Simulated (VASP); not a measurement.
Level of theory: PBEsol GGA, VASP's PBE PAW potentials (set 64) (plane waves; VASP 6.6.1).

The input files of a VASP run:

**POSCAR**
```
ReS2
1.0
  3.1837700000   0.0000000000   0.0000000000
 -1.5918850000   2.7572260000   0.0000000000
  0.0000000000   0.0000000000  19.0339740000
Re S
1 2
Direct
  0.6666670000   0.3333330000   0.5000000000
  0.3333330000   0.6666670000   0.4203010000
  0.3333330000   0.6666670000   0.5796990000
```

**INCAR**
```
SYSTEM = ReS2
PREC = Accurate
ENCUT = 400
EDIFF = 1E-6
NELM = 100
ALGO = Normal
LREAL = .FALSE.
LASPH = .TRUE.
ISMEAR = 1
SIGMA = 0.1
GGA = PS
LMAXMIX = 6
LWAVE = .FALSE.
LCHARG = .FALSE.
IBRION = 2
ISIF = 4
NSW = 60
EDIFFG = -0.02
```

**KPOINTS**
```
Automatic mesh
0
Gamma
10 10 1
0 0 0
```

POTCAR, in this order: Re S (PBE.64 set). Program: vasp_std.

The resulting files:

**OSZICAR**
```
...
DAV:   4    -0.230065597892E+02    0.36800E-03   -0.57357E-04   616   0.343E-01    0.633E-02
DAV:   5    -0.230065548925E+02    0.48967E-05   -0.27498E-05   586   0.845E-02    0.400E-02
DAV:   6    -0.230065235157E+02    0.31377E-04   -0.61112E-05   616   0.536E-02    0.217E-02
DAV:   7    -0.230065498600E+02   -0.26344E-04   -0.12347E-05   444   0.275E-02    0.115E-02
DAV:   8    -0.230066026269E+02   -0.52767E-04   -0.12863E-05   467   0.195E-02    0.527E-03
DAV:   9    -0.230066374030E+02   -0.34776E-04   -0.66231E-06   459   0.138E-02    0.210E-03
DAV:  10    -0.230066570020E+02   -0.19599E-04   -0.53809E-06   436   0.867E-03    0.249E-03
DAV:  11    -0.230066612192E+02   -0.42171E-05   -0.10141E-06   388   0.614E-03    0.195E-03
DAV:  12    -0.230066619648E+02   -0.74559E-06   -0.11425E-07   247   0.459E-03
   6 F= -.23006662E+02 E0= -.23005630E+02  d E =-.511954E-01
       N       E                     dE             d eps       ncg     rms          rms(c)
DAV:   1    -0.230071359020E+02   -0.47468E-03   -0.18134E-02   556   0.295E+00    0.111E-01
DAV:   2    -0.230068525155E+02    0.28339E-03   -0.97633E-04   608   0.659E-01    0.932E-02
DAV:   3    -0.230068060038E+02    0.46512E-04   -0.94171E-05   616   0.188E-01    0.331E-02
DAV:   4    -0.230067573963E+02    0.48607E-04   -0.81587E-05   616   0.130E-01    0.237E-02
DAV:   5    -0.230067554860E+02    0.19103E-05   -0.32598E-06   310   0.327E-02    0.151E-02
DAV:   6    -0.230067452621E+02    0.10224E-04   -0.11637E-05   606   0.245E-02    0.813E-03
DAV:   7    -0.230067447965E+02    0.46559E-06   -0.10537E-06   229   0.152E-02
   7 F= -.23006745E+02 E0= -.23005765E+02  d E =-.512782E-01
       N       E                     dE             d eps       ncg     rms          rms(c)
DAV:   1    -0.230072461778E+02   -0.50092E-03   -0.17426E-02   553   0.273E+00    0.116E-01
DAV:   2    -0.230070464391E+02    0.19974E-03   -0.90985E-04   616   0.642E-01    0.104E-01
DAV:   3    -0.230070103420E+02    0.36097E-04   -0.57329E-05   616   0.156E-01    0.468E-02
DAV:   4    -0.230069691657E+02    0.41176E-04   -0.76187E-05   616   0.116E-01    0.183E-02
DAV:   5    -0.230069668496E+02    0.23161E-05   -0.40595E-06   349   0.388E-02    0.119E-02
DAV:   6    -0.230069548393E+02    0.12010E-04   -0.82834E-06   512   0.271E-02    0.595E-03
DAV:   7    -0.230069565964E+02   -0.17571E-05   -0.80860E-07   256   0.735E-03    0.561E-03
DAV:   8    -0.230069609007E+02   -0.43042E-05   -0.38577E-07   242   0.184E-02    0.374E-03
DAV:   9    -0.230069646640E+02   -0.37633E-05   -0.47312E-07   233   0.796E-03    0.218E-03
DAV:  10    -0.230069683455E+02   -0.36815E-05   -0.44834E-07   310   0.173E-02    0.442E-03
DAV:  11    -0.230069725867E+02   -0.42412E-05   -0.10077E-06   427   0.111E-02    0.652E-04
DAV:  12    -0.230069736823E+02   -0.10955E-05   -0.14197E-07   222   0.884E-03    0.361E-03
DAV:  13    -0.230069741298E+02   -0.44749E-06   -0.98215E-08   182   0.463E-03
   8 F= -.23006974E+02 E0= -.23005957E+02  d E =-.229333E-03
       N       E                     dE             d eps       ncg     rms          rms(c)
DAV:   1    -0.230071368998E+02   -0.16322E-03   -0.53225E-03   558   0.151E+00    0.641E-02
DAV:   2    -0.230070684651E+02    0.68435E-04   -0.27953E-04   616   0.355E-01    0.590E-02
DAV:   3    -0.230070548924E+02    0.13573E-04   -0.16077E-05   541   0.858E-02    0.274E-02
DAV:   4    -0.230070378764E+02    0.17016E-04   -0.27400E-05   616   0.689E-02    0.999E-03
DAV:   5    -0.230070368690E+02    0.10073E-05   -0.85276E-07   182   0.269E-02    0.887E-03
DAV:   6    -0.230070345546E+02    0.23145E-05   -0.38372E-06   439   0.203E-02    0.394E-03
DAV:   7    -0.230070366339E+02   -0.20793E-05   -0.23446E-07   182   0.718E-03    0.369E-03
DAV:   8    -0.230070395063E+02   -0.28724E-05   -0.54105E-07   267   0.109E-02    0.166E-03
DAV:   9    -0.230070420440E+02   -0.25378E-05   -0.31732E-07   212   0.767E-03    0.138E-03
DAV:  10    -0.230070450046E+02   -0.29606E-05   -0.52515E-07   291   0.892E-03    0.336E-03
DAV:  11    -0.230070461436E+02   -0.11389E-05   -0.22826E-07   252   0.841E-03    0.263E-04
DAV:  12    -0.230070465278E+02   -0.38420E-06   -0.69302E-08   192   0.563E-03
   9 F= -.23007047E+02 E0= -.23006011E+02  d E =-.301731E-03
       N       E                     dE             d eps       ncg     rms          rms(c)
DAV:   1    -0.230074481359E+02   -0.40199E-03   -0.21326E-02   553   0.303E+00    0.128E-01
DAV:   2    -0.230071751276E+02    0.27301E-03   -0.11122E-03   616   0.711E-01    0.117E-01
DAV:   3    -0.230071217594E+02    0.53368E-04   -0.70915E-05   616   0.171E-01    0.536E-02
DAV:   4    -0.230070579854E+02    0.63774E-04   -0.97428E-05   616   0.132E-01    0.208E-02
DAV:   5    -0.230070572383E+02    0.74711E-06   -0.50659E-06   389   0.428E-02
  10 F= -.23007057E+02 E0= -.23005987E+02  d E =-.312442E-03
       N       E                     dE             d eps       ncg     rms          rms(c)
DAV:   1    -0.230075321363E+02   -0.47415E-03   -0.51702E-03   534   0.792E-01    0.643E-02
DAV:   2    -0.230075359795E+02   -0.38432E-05   -0.29385E-04   627   0.243E-01    0.646E-02
DAV:   3    -0.230075350730E+02    0.90651E-06   -0.57283E-06   384   0.383E-02
  11 F= -.23007535E+02 E0= -.23006474E+02  d E =-.477835E-03
       N       E                     dE             d eps       ncg     rms          rms(c)
DAV:   1    -0.230086289081E+02   -0.10929E-02   -0.47275E-02   544   0.238E+00    0.206E-01
DAV:   2    -0.230086972170E+02   -0.68309E-04   -0.26481E-03   627   0.747E-01    0.205E-01
DAV:   3    -0.230086818044E+02    0.15413E-04   -0.63789E-05   656   0.120E-01    0.137E-01
DAV:   4    -0.230086500497E+02    0.31755E-04   -0.13977E-04   608   0.136E-01    0.260E-02
DAV:   5    -0.230086551316E+02   -0.50819E-05   -0.10830E-05   416   0.665E-02    0.173E-02
DAV:   6    -0.230086617955E+02   -0.66639E-05   -0.11697E-06   293   0.152E-02    0.611E-03
DAV:   7    -0.230086743177E+02   -0.12522E-04   -0.39483E-06   478   0.238E-02    0.661E-03
DAV:   8    -0.230086796327E+02   -0.53150E-05   -0.92614E-07   296   0.820E-03    0.262E-03
DAV:   9    -0.230086876012E+02   -0.79685E-05   -0.12546E-06   300   0.166E-02    0.623E-03
DAV:  10    -0.230086942625E+02   -0.66613E-05   -0.13610E-06   413   0.106E-02    0.233E-03
DAV:  11    -0.230086961210E+02   -0.18586E-05   -0.27647E-07   222   0.110E-02    0.170E-03
DAV:  12    -0.230086975936E+02   -0.14726E-05   -0.48073E-07   271   0.770E-03    0.177E-03
DAV:  13    -0.230086981400E+02   -0.54645E-06   -0.25444E-07   252   0.110E-02
  12 F= -.23008698E+02 E0= -.23007668E+02  d E =-.164090E-02
       N       E                     dE             d eps       ncg     rms          rms(c)
DAV:   1    -0.230093620711E+02   -0.66448E-03   -0.19349E-01   544   0.480E+00    0.408E-01
DAV:   2    -0.230097507796E+02   -0.38871E-03   -0.10786E-02   632   0.147E+00    0.395E-01
DAV:   3    -0.230096838045E+02    0.66975E-04   -0.25499E-04   659   0.252E-01    0.255E-01
DAV:   4    -0.230095594295E+02    0.12438E-03   -0.50108E-04   608   0.245E-01    0.463E-02
DAV:   5    -0.230095660193E+02   -0.65899E-05   -0.44839E-05   611   0.117E-01    0.314E-02
DAV:   6    -0.230095688465E+02   -0.28272E-05   -0.31285E-06   294   0.319E-02    0.838E-03
DAV:   7    -0.230095825734E+02   -0.13727E-04   -0.47025E-06   515   0.178E-02    0.323E-03
DAV:   8    -0.230095956420E+02   -0.13069E-04   -0.19739E-06   410   0.144E-02    0.374E-03
DAV:   9    -0.230096021416E+02   -0.64995E-05   -0.66647E-07   299   0.181E-02    0.617E-03
DAV:  10    -0.230096083042E+02   -0.61626E-05   -0.65389E-07   317   0.769E-03    0.353E-03
DAV:  11    -0.230096142136E+02   -0.59095E-05   -0.12334E-06   400   0.144E-02    0.340E-03
DAV:  12    -0.230096159004E+02   -0.16867E-05   -0.22993E-07   225   0.581E-03    0.193E-03
DAV:  13    -0.230096167664E+02   -0.86602E-06   -0.32329E-07   265   0.106E-02
  13 F= -.23009617E+02 E0= -.23008650E+02  d E =-.255953E-02
```

File OUTCAR:
```
------------------------ aborting loop because EDIFF is reached ----------------------------------------
  FORCE on cell =-STRESS in cart. coord.  units (eV):
  Direction    XX          YY          ZZ          XY          YZ          ZX
  --------------------------------------------------------------------------------------
  Total       -0.0244909     -0.0244909     -0.0071059      0.0000000     -0.0000000      0.0000000
  in kB       -0.2348399     -0.2348399     -0.0681373      0.0000000     -0.0000000      0.0000000
  external PRESSURE =      -0.1792724 kB  Pullay stress =       0.0000000 kB
  volume of cell :      167.09
      direct lattice vectors                 reciprocal lattice vectors
     3.275997722  0.000000000 -0.000000000     0.305250518  0.176236446 -0.000000000
    -1.637998861  2.837097607 -0.000000000     0.000000000  0.352472893  0.000000000
     0.000000000  0.000000000 17.977349204     0.000000000  0.000000000  0.055625554
 POSITION                                       TOTAL-FORCE (eV/Angst)
 -----------------------------------------------------------------------------------
      1.63800      0.94570      8.98867         0.000000      0.000000      0.000000
     -0.00000      1.89140      7.54912        -0.000000      0.000000     -0.005753
     -0.00000      1.89140     10.42823         0.000000      0.000000      0.005753
 -----------------------------------------------------------------------------------
    total drift:                                0.001674     -0.000965      0.000000
  FREE ENERGIE OF THE ION-ELECTRON SYSTEM (eV)
  ---------------------------------------------------
  free  energy   TOTEN  =       -23.0096167664 eV

  energy  without entropy=      -23.0067151790  energy(sigma->0) =      -23.00864957

 reached required accuracy - stopping structural energy minimisation
```
(Selected blocks of OUTCAR.)

File CONTCAR:
```
ReS2
   1.00000000000000
     3.2759977216563794    0.0000000000000000   -0.0000000000000000
    -1.6379988608281897    2.8370976070284679   -0.0000000000000000
     0.0000000000000000    0.0000000000000000   17.9773492042063125
  Re              S
     1     2
Direct
     0.6666669999999968    0.3333330000000032    0.5000000000000000
     0.3333330000000032    0.6666669999999968    0.4199241170373882
     0.3333330000000032    0.6666669999999968    0.5800758829626119
```

OUTCAR:
```
 val. band max:       -0.4579651148   @ k =   0.4000  -0.0000   0.0000

 cond. band min:      -0.3776520391   @ k =   0.3000   0.1000   0.0000


 Fermi energy:        -0.3961496353

 k-point     1 :       0.0000    0.0000    0.0000
  band No.  band energies     occupation
      1     -17.0779      2.00000
      2     -15.0670      2.00000
      3      -8.4081      2.00000
      4      -5.9127      2.00000
      5      -5.9127      2.00000
      6      -4.6350      2.00000
      7      -4.6350      2.00000
      8      -3.6322      2.00000
      9      -2.0272      2.00000
     10       0.2180     -0.00000
     11       0.2181     -0.00000
     12       0.7821     -0.00000
     13       0.7821     -0.00000

 k-point     2 :       0.1000    0.0000    0.0000
  band No.  band energies     occupation
      1     -16.9341      2.00000
      2     -15.0205      2.00000
      3      -8.2524      2.00000
      4      -6.2289      2.00000
      5      -5.7641      2.00000
      6      -5.0647      2.00000
      7      -4.8419      2.00000
      8      -3.3683      2.00000
      9      -2.2053      2.00000
     10       0.0691     -0.00000
     11       0.4971     -0.00000
     12       0.4976     -0.00000
     13       0.5991     -0.00000

 k-point     3 :       0.2000    0.0000    0.0000
  band No.  band energies     occupation
      1     -16.5352      2.00000
      2     -14.8929      2.00000
      3      -7.9006      2.00000
      4      -6.8578      2.00000
      5      -5.7734      2.00000
      6      -5.3544      2.00000
      7      -5.2977      2.00000
      8      -3.3016      2.00000
      9      -2.7746      2.00000
     10       0.1745     -0.00000
     11       0.1794     -0.00000
     12       0.1917     -0.00000
     13       1.1217     -0.00000

 k-point     4 :       0.3000   -0.0000    0.0000
  band No.  band energies     occupation
      1     -15.9847      2.00000
      2     -14.7216      2.00000
      3      -8.0484      2.00000
...
```

The cell holds a wide vacuum, so values per volume refer to the whole cell. Unless said otherwise, spin-orbit coupling is left out, though it shifts the bands of the heavy elements here.

The cell is a hypothetical single sheet of ReS2 in the 2H-MoS2 structure, run without spin polarisation. Real ReS2 has a distorted 1T structure with Re–Re bonds and is a semiconductor. This undistorted sheet comes out as a metal: band 10 is partly filled, so the "val. band max" and "cond. band min" in OUTCAR lie in the same band and don't bound a gap. ISIF = 4 holds the cell volume fixed, so the vacuum shrinks as the sheet widens.
